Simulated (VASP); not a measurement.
Method: PBE GGA, VASP's PBE PAW potentials (set 64) (plane waves; VASP 6.6.1).

VASP input:

### POSCAR
```
HgSe
1
    0.0000000000     3.1675400000     3.1675400000
    3.1675400000     0.0000000000     3.1675400000
    3.1675400000     3.1675400000     0.0000000000
Hg Se
1 1
Direct
  0.0000000000   0.0000000000   0.0000000000
  0.7500000000   0.7500000000   0.7500000000
```

File KPOINTS:
```
Automatic mesh
0
Gamma
8 8 8
0 0 0
```

**INCAR**
```
! general
SYSTEM   =  HgSe
PREC     =  Accurate
ENCUT    =  210
LREAL    =  .FALSE.
LASPH    =  .TRUE.

! electronic loop
EDIFF    =  1E-03   ! SCF stop (eV)
NELM     =  100   ! most electronic steps
ALGO     =  Normal   ! blocked Davidson
LMAXMIX  =  6   ! l cut-off of mixed one-centre charges

! smearing
ISMEAR   =  0
SIGMA    =  0.272   ! width (eV)

! functional
GGA      =  PE

! ions
ISIF     =  2

! output
LWAVE    =  .FALSE.
LCHARG   =  .FALSE.
```

POTCAR, in this order: Hg Se (PBE.64 set). Program: vasp_std.

Question: What will the output report for the number of irreducible k-points (NKPTS), largest plane-wave count, number of space-group operations, FFT grid (NGX, NGY, NGZ)?

Answer: 
The number of irreducible k-points (NKPTS) comes out as 29 and the largest plane-wave count comes out as 459. The number of space-group operations is 24. The FFT grid (NGX, NGY, NGZ) is 24 × 24 × 24.

The structure comes from a computed database's HgSe entry; how it stands against other phases isn't given here. The cell was not relaxed at this level. The run is one of a series of settings (EDIFF = 1E-03, ENCUT = 210, SIGMA = 0.272, KPOINTS 8×8×8 Γ-centred mesh against the base run), some of them coarse on purpose.
